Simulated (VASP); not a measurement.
Output of a VASP run:

OSZICAR:
```
       N       E                     dE             d eps       ncg     rms          rms(c)
DAV:   1     0.783401524785E+02    0.78340E+02   -0.75472E+03   480   0.121E+03
DAV:   2    -0.580172649360E+01   -0.84142E+02   -0.79071E+02   604   0.220E+02
DAV:   3    -0.103933035485E+02   -0.45916E+01   -0.45574E+01   676   0.488E+01
DAV:   4    -0.105740129336E+02   -0.18071E+00   -0.18058E+00   696   0.828E+00
DAV:   5    -0.105762779625E+02   -0.22650E-02   -0.22647E-02   648   0.911E-01    0.163E+01
DAV:   6    -0.103073737804E+02    0.26890E+00   -0.52067E-01   560   0.378E+00    0.105E+01
DAV:   7    -0.102852614943E+02    0.22112E-01   -0.29811E-01   728   0.343E+00    0.193E+00
DAV:   8    -0.102778233075E+02    0.74382E-02   -0.47055E-02   580   0.109E+00    0.365E-01
DAV:   9    -0.102779030542E+02   -0.79747E-04   -0.14154E-03   576   0.283E-01    0.148E-01
DAV:  10    -0.102779481640E+02   -0.45110E-04   -0.49783E-05   636   0.578E-02    0.201E-02
DAV:  11    -0.102779498488E+02   -0.16848E-05   -0.12515E-05   688   0.225E-02    0.925E-03
DAV:  12    -0.102779502856E+02   -0.43677E-06   -0.13575E-06   412   0.956E-03
   1 F= -.10277950E+02 E0= -.10277950E+02  d E =-.102780E+02
       N       E                     dE             d eps       ncg     rms          rms(c)
DAV:   1    -0.106426062305E+02   -0.36466E+00   -0.82413E+00   560   0.238E+01    0.493E+00
DAV:   2    -0.103762102695E+02    0.26640E+00   -0.61939E-01   576   0.721E+00    0.193E+00
DAV:   3    -0.102925202135E+02    0.83690E-01   -0.28317E-01   800   0.372E+00    0.127E+00
DAV:   4    -0.102966228812E+02   -0.41027E-02   -0.67995E-03   852   0.584E-01    0.631E-01
DAV:   5    -0.102992887892E+02   -0.26659E-02   -0.45291E-03   780   0.361E-01    0.263E-01
DAV:   6    -0.102998291574E+02   -0.54037E-03   -0.10419E-03   808   0.194E-01    0.415E-02
DAV:   7    -0.102998143076E+02    0.14850E-04   -0.34014E-05   760   0.395E-02    0.257E-02
DAV:   8    -0.102998117920E+02    0.25156E-05   -0.84997E-06   708   0.220E-02    0.114E-02
DAV:   9    -0.102998119251E+02   -0.13314E-06   -0.34983E-07   328   0.508E-03
   2 F= -.10299812E+02 E0= -.10299812E+02  d E =-.218616E-01
       N       E                     dE             d eps       ncg     rms          rms(c)
DAV:   1    -0.103132220416E+02   -0.13410E-01   -0.29329E-01   536   0.452E+00    0.957E-01
DAV:   2    -0.103042180050E+02    0.90040E-02   -0.24726E-02   600   0.139E+00    0.463E-01
DAV:   3    -0.103012188415E+02    0.29992E-02   -0.59414E-03   800   0.550E-01    0.379E-01
DAV:   4    -0.103011321678E+02    0.86674E-04   -0.10172E-03   888   0.197E-01    0.182E-01
DAV:   5    -0.103012114016E+02   -0.79234E-04   -0.43810E-04   800   0.119E-01    0.239E-02
DAV:   6    -0.103012102250E+02    0.11765E-05   -0.66751E-06   564   0.218E-02    0.164E-02
DAV:   7    -0.103012100229E+02    0.20211E-06   -0.14704E-06   500   0.742E-03
   3 F= -.10301210E+02 E0= -.10301210E+02  d E =-.232597E-01
```

OUTCAR:
```
------------------------ aborting loop because EDIFF is reached ----------------------------------------
  FORCE on cell =-STRESS in cart. coord.  units (eV):
  Direction    XX          YY          ZZ          XY          YZ          ZX
  --------------------------------------------------------------------------------------
  Total        0.0016796      0.0016796      0.0016796      0.0000000      0.0000000     -0.0000000
  in kB        0.0466629      0.0466629      0.0466629      0.0000000      0.0000000     -0.0000000
  external PRESSURE =       0.0466629 kB  Pullay stress =       0.0000000 kB
  volume of cell :       57.67
      direct lattice vectors                 reciprocal lattice vectors
     0.000000000  3.066485276  3.066485276    -0.163053123  0.163053123  0.163053123
     3.066485276  0.000000000  3.066485276     0.163053123 -0.163053123  0.163053123
     3.066485276  3.066485276  0.000000000     0.163053123  0.163053123 -0.163053123
 POSITION                                       TOTAL-FORCE (eV/Angst)
 -----------------------------------------------------------------------------------
      0.00000      0.00000      0.00000         0.000000      0.000000      0.000000
      3.06649      3.06649      3.06649        -0.000000     -0.000000     -0.000000
 -----------------------------------------------------------------------------------
    total drift:                                0.000000      0.000000      0.000000
  FREE ENERGIE OF THE ION-ELECTRON SYSTEM (eV)
  ---------------------------------------------------
  free  energy   TOTEN  =       -10.3012100229 eV

  energy  without entropy=      -10.3012100229  energy(sigma->0) =      -10.30121002

 reached required accuracy - stopping structural energy minimisation
```
(Selected blocks of OUTCAR.)

### POSCAR
```
SrSe
1
    0.0000000000     3.1200000000     3.1200000000
    3.1200000000     0.0000000000     3.1200000000
    3.1200000000     3.1200000000     0.0000000000
Sr Se
1 1
Direct
  0.0000000000   0.0000000000   0.0000000000
  0.5000000000   0.5000000000   0.5000000000
```

Write an INCAR and KPOINTS that could have produced this output.

One answer among several that fit: the input of the run itself, LDA (Ceperley-Alder, Perdew-Zunger), plane waves, VASP's LDA PAW potentials (set 64).

**INCAR**
```
EDIFFG  =  -0.01   ! ionic stop
SYSTEM  =  SrSe
LREAL  =  .FALSE.
LASPH  =  .TRUE.
NSW  =  60   ! most ionic steps
LCHARG  =  .FALSE.
ENCUT  =  520   ! plane-wave cut-off (eV)
IBRION  =  2   ! conjugate gradients
LWAVE  =  .FALSE.
ALGO  =  Normal   ! blocked Davidson
ISMEAR  =  0
PREC  =  Accurate
ISIF  =  3
NELM  =  100
EDIFF  =  1E-6
LMAXMIX  =  4   ! l cut-off of mixed one-centre charges
SIGMA  =  0.05
```

File KPOINTS:
```
Automatic
0
gamma
 7 7 7
```

POTCAR, in this order: Sr_sv Se (LDA.64 set). Program: vasp_std.

Energy and stress use the plane-wave basis of the starting cell.

The compound is SrSe in the rock salt structure. This run relaxes it. Symmetry was kept, so distortions that lower it aren't found.
